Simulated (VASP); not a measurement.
Level of theory: PBE GGA, VASP's PBE PAW potentials (set 64) (plane waves; VASP).

Input for VASP

INCAR:
```
SYSTEM = MgO slab of MgO/TiN
PREC = Normal
ENCUT = 450
EDIFF = 1E-5
NELM = 100
ALGO = Normal
LREAL = Auto
LASPH = .TRUE.
ISMEAR = 0
SIGMA = 0.05
GGA = PE
LWAVE = .TRUE.
LCHARG = .FALSE.
NELMIN = 4
LDIPOL = .TRUE.
IDIPOL = 3
DIPOL = 0.5 0.5 0.5
SYMPREC = 1E-4
IBRION = 2
ISIF = 2
NSW = 70
EDIFFG = -0.03
```

File KPOINTS:
```
Automatic mesh
0
Gamma
8 8 1
0 0 0
```

### POSCAR
```
MgO slab of MgO/TiN
1
    2.9769200000     0.0000000000     0.0000000000
    0.0000000000     2.9769200000     0.0000000000
    0.0000000000     0.0000000000    21.3150000000
O Mg
4 4
Direct
  0.5000000000   0.0000000000   0.3518650000
  0.5000000000   0.0000000000   0.5493780000
  0.0000000000   0.5000000000   0.4506220000
  0.0000000000   0.5000000000   0.6481350000
  0.0000000000   0.5000000000   0.3518650000
  0.5000000000   0.0000000000   0.4506220000
  0.0000000000   0.5000000000   0.5493780000
  0.5000000000   0.0000000000   0.6481350000
```

POTCAR, in this order: O Mg (PBE.64 set). Program: vasp_std.

Output

OSZICAR:
```
       N       E                     dE             d eps       ncg     rms          rms(c)
DAV:   1     0.261399973871E+03    0.26140E+03   -0.12639E+04   630   0.110E+03
DAV:   2    -0.172193722486E+02   -0.27862E+03   -0.26579E+03   979   0.280E+02
DAV:   3    -0.538112931874E+02   -0.36592E+02   -0.36424E+02   765   0.114E+02
DAV:   4    -0.545535339044E+02   -0.74224E+00   -0.74137E+00   765   0.195E+01
DAV:   5    -0.545683704684E+02   -0.14837E-01   -0.14827E-01   740   0.252E+00    0.150E+01
DAV:   6    -0.471386005852E+02    0.74298E+01   -0.34226E+01   765   0.354E+01    0.486E+00
DAV:   7    -0.469655920695E+02    0.17301E+00   -0.10552E+00   760   0.589E+00    0.313E+00
DAV:   8    -0.467119868954E+02    0.25361E+00   -0.45477E-01   755   0.635E+00    0.636E-01
DAV:   9    -0.466836780662E+02    0.28309E-01   -0.17589E-01   765   0.252E+00    0.451E-01
DAV:  10    -0.466757118706E+02    0.79662E-02   -0.21098E-02   725   0.865E-01    0.227E-01
DAV:  11    -0.466741846856E+02    0.15272E-02   -0.46031E-03   818   0.634E-01    0.147E-01
DAV:  12    -0.466744394953E+02   -0.25481E-03   -0.50933E-03   725   0.530E-01    0.686E-02
DAV:  13    -0.466762307824E+02   -0.17913E-02   -0.77260E-04   660   0.195E-01    0.378E-02
DAV:  14    -0.466765725411E+02   -0.34176E-03   -0.26532E-04   808   0.144E-01    0.198E-02
DAV:  15    -0.466768336900E+02   -0.26115E-03   -0.27908E-04   660   0.105E-01    0.230E-02
DAV:  16    -0.466768924696E+02   -0.58780E-04   -0.14719E-04   739   0.992E-02    0.953E-03
DAV:  17    -0.466771119850E+02   -0.21952E-03   -0.59549E-05   680   0.463E-02    0.128E-02
DAV:  18    -0.466772922280E+02   -0.18024E-03   -0.83982E-05   732   0.583E-02    0.111E-02
DAV:  19    -0.466773682159E+02   -0.75988E-04   -0.85982E-06   472   0.228E-02    0.519E-03
DAV:  20    -0.466774007174E+02   -0.32501E-04   -0.56558E-06   438   0.148E-02    0.105E-03
DAV:  21    -0.466774072267E+02   -0.65094E-05   -0.11919E-06   440   0.612E-03
   1 F= -.46677407E+02 E0= -.46677407E+02  d E =-.466774E+02
       N       E                     dE             d eps       ncg     rms          rms(c)
DAV:   1    -0.466983116298E+02   -0.20911E-01   -0.87247E+00   640   0.221E+01    0.298E-01
DAV:   2    -0.467063013394E+02   -0.79897E-02   -0.12933E-01   690   0.247E+00    0.225E-01
DAV:   3    -0.467037903532E+02    0.25110E-02   -0.17630E-03   745   0.493E-01    0.154E-01
DAV:   4    -0.467005426049E+02    0.32477E-02   -0.84965E-03   780   0.987E-01    0.490E-02
DAV:   5    -0.467007034525E+02   -0.16085E-03   -0.17650E-03   740   0.286E-01    0.245E-02
DAV:   6    -0.467006816990E+02    0.21753E-04   -0.21979E-04   750   0.110E-01    0.168E-02
DAV:   7    -0.467007123322E+02   -0.30633E-04   -0.95795E-05   748   0.941E-02    0.951E-03
DAV:   8    -0.467008970121E+02   -0.18468E-03   -0.47871E-05   642   0.622E-02    0.696E-03
DAV:   9    -0.467010274218E+02   -0.13041E-03   -0.10870E-04   690   0.884E-02    0.135E-02
DAV:  10    -0.467010524675E+02   -0.25046E-04   -0.37983E-05   640   0.603E-02    0.303E-03
DAV:  11    -0.467010909208E+02   -0.38453E-04   -0.17071E-05   531   0.273E-02    0.246E-03
DAV:  12    -0.467011004016E+02   -0.94808E-05   -0.20634E-06   445   0.126E-02
   2 F= -.46701100E+02 E0= -.46701100E+02  d E =-.236932E-01
       N       E                     dE             d eps       ncg     rms          rms(c)
DAV:   1    -0.467013896329E+02   -0.29871E-03   -0.15399E-01   650   0.287E+00    0.379E-02
DAV:   2    -0.467015208874E+02   -0.13125E-03   -0.21583E-03   680   0.317E-01    0.273E-02
DAV:   3    -0.467014772590E+02    0.43628E-04   -0.28161E-05   649   0.611E-02    0.193E-02
DAV:   4    -0.467014158286E+02    0.61430E-04   -0.13312E-04   696   0.120E-01    0.536E-03
DAV:   5    -0.467014174109E+02   -0.15823E-05   -0.34103E-05   737   0.397E-02
   3 F= -.46701417E+02 E0= -.46701417E+02  d E =-.240102E-01
       N       E                     dE             d eps       ncg     rms          rms(c)
DAV:   1    -0.467038026168E+02   -0.23868E-02   -0.62445E-01   700   0.614E+00    0.952E-02
DAV:   2    -0.467046044393E+02   -0.80182E-03   -0.11092E-02   756   0.783E-01    0.633E-02
DAV:   3    -0.467045207492E+02    0.83690E-04   -0.21230E-04   723   0.115E-01    0.456E-02
DAV:   4    -0.467044616104E+02    0.59139E-04   -0.39690E-04   680   0.149E-01    0.208E-02
DAV:   5    -0.467044589862E+02    0.26242E-05   -0.42428E-05   695   0.563E-02
   4 F= -.46704459E+02 E0= -.46704459E+02  d E =-.304158E-02
       N       E                     dE             d eps       ncg     rms          rms(c)
DAV:   1    -0.467046894379E+02   -0.22783E-03   -0.28496E-01   695   0.415E+00    0.664E-02
DAV:   2    -0.467050750035E+02   -0.38557E-03   -0.52985E-03   756   0.542E-01    0.445E-02
DAV:   3    -0.467050369713E+02    0.38032E-04   -0.10096E-04   740   0.800E-02    0.321E-02
DAV:   4    -0.467050106177E+02    0.26354E-04   -0.23559E-04   740   0.112E-01    0.175E-02
DAV:   5    -0.467050078523E+02    0.27654E-05   -0.19288E-05   595   0.402E-02
   5 F= -.46705008E+02 E0= -.46705008E+02  d E =-.359044E-02
       N       E                     dE             d eps       ncg     rms          rms(c)
DAV:   1    -0.467061794885E+02   -0.11689E-02   -0.69929E-01   630   0.648E+00    0.119E-01
DAV:   2    -0.467075263428E+02   -0.13469E-02   -0.14819E-02   725   0.860E-01    0.677E-02
DAV:   3    -0.467074188667E+02    0.10748E-03   -0.15357E-04   740   0.139E-01    0.440E-02
DAV:   4    -0.467073681536E+02    0.50713E-04   -0.65580E-04   675   0.263E-01    0.244E-02
DAV:   5    -0.467073713809E+02   -0.32274E-05   -0.13937E-04   690   0.916E-02    0.251E-02
DAV:   6    -0.467073692204E+02    0.21606E-05   -0.41016E-06   490   0.147E-02
   6 F= -.46707369E+02 E0= -.46707369E+02  d E =-.236137E-02
       N       E                     dE             d eps       ncg     rms          rms(c)
DAV:   1    -0.467008930702E+02    0.64783E-02   -0.54615E+00   630   0.181E+01    0.326E-01
DAV:   2    -0.467115392399E+02   -0.10646E-01   -0.11680E-01   680   0.240E+00    0.196E-01
DAV:   3    -0.467106711170E+02    0.86812E-03   -0.12864E-03   750   0.389E-01    0.127E-01
DAV:   4    -0.467102254073E+02    0.44571E-03   -0.48595E-03   683   0.716E-01    0.631E-02
DAV:   5    -0.467102237600E+02    0.16473E-05   -0.99961E-04   680   0.261E-01    0.484E-02
DAV:   6    -0.467102139998E+02    0.97602E-05   -0.32137E-04   718   0.117E-01    0.208E-02
DAV:   7    -0.467102254917E+02   -0.11492E-04   -0.17274E-04   770   0.109E-01    0.225E-02
DAV:   8    -0.467102259704E+02   -0.47873E-06   -0.22142E-04   850   0.140E-01    0.222E-02
DAV:   9    -0.467102220967E+02    0.38737E-05   -0.41063E-05   636   0.546E-02
   7 F= -.46710222E+02 E0= -.46710222E+02  d E =-.521424E-02
```

**OUTCAR**
```
------------------------ aborting loop because EDIFF is reached ----------------------------------------
  FORCE on cell =-STRESS in cart. coord.  units (eV):
  Direction    XX          YY          ZZ          XY          YZ          ZX
  --------------------------------------------------------------------------------------
  Total       -2.7749998     -2.7749998     -0.3907843      0.0000000      0.0000000      0.0000000
  in kB      -23.5371499    -23.5371499     -3.3145767      0.0000000      0.0000000      0.0000000
  external PRESSURE =     -16.7962922 kB  Pullay stress =       0.0000000 kB
  volume of cell :      188.89
      direct lattice vectors                 reciprocal lattice vectors
     2.976920000  0.000000000  0.000000000     0.335917660  0.000000000  0.000000000
     0.000000000  2.976920000  0.000000000     0.000000000  0.335917660  0.000000000
     0.000000000  0.000000000 21.315000000     0.000000000  0.000000000  0.046915318
 POSITION                                       TOTAL-FORCE (eV/Angst)
 -----------------------------------------------------------------------------------
      1.48846      0.00000      7.43362        -0.000000      0.000000     -0.023033
      1.48846      0.00000     11.71940        -0.000000      0.000000     -0.007431
      0.00000      1.48846      9.59560        -0.000000      0.000000      0.007431
      0.00000      1.48846     13.88138        -0.000000      0.000000      0.023033
      0.00000      1.48846      7.48151        -0.000000      0.000000      0.002934
      1.48846      0.00000      9.58491         0.000000      0.000000      0.022821
      0.00000      1.48846     11.73009        -0.000000      0.000000     -0.022821
      1.48846      0.00000     13.83349         0.000000     -0.000000     -0.002934
 -----------------------------------------------------------------------------------
    total drift:                                0.000000      0.000000     -0.000000
  FREE ENERGIE OF THE ION-ELECTRON SYSTEM (eV)
  ---------------------------------------------------
  free  energy   TOTEN  =       -46.7102220967 eV

  energy  without entropy=      -46.7102220967  energy(sigma->0) =      -46.71022210

 reached required accuracy - stopping structural energy minimisation
```
(Selected blocks of OUTCAR.)

File CONTCAR:
```
MgO slab of MgO/TiN
   1.00000000000000
     2.9769199999999998    0.0000000000000000    0.0000000000000000
     0.0000000000000000    2.9769199999999998    0.0000000000000000
     0.0000000000000000    0.0000000000000000   21.3150000000000013
  O               Mg
     4     4
Direct
     0.5000000000000000    0.0000000000000000    0.3487504334297861
     0.5000000000000000    0.0000000000000000    0.5498192428832224
     0.0000000000000000    0.5000000000000000    0.4501807571167777
     0.0000000000000000    0.5000000000000000    0.6512495665702140
     0.0000000000000000    0.5000000000000000    0.3509973539589855
     0.5000000000000000    0.0000000000000000    0.4496791803204662
     0.0000000000000000    0.5000000000000000    0.5503208196795338
     0.5000000000000000    0.0000000000000000    0.6490026460410145
```

At this cut-off the stress carries a Pulay error, which pulls relaxed volumes low.

The cell is a thin slab with vacuum, built from MgO (rock salt).
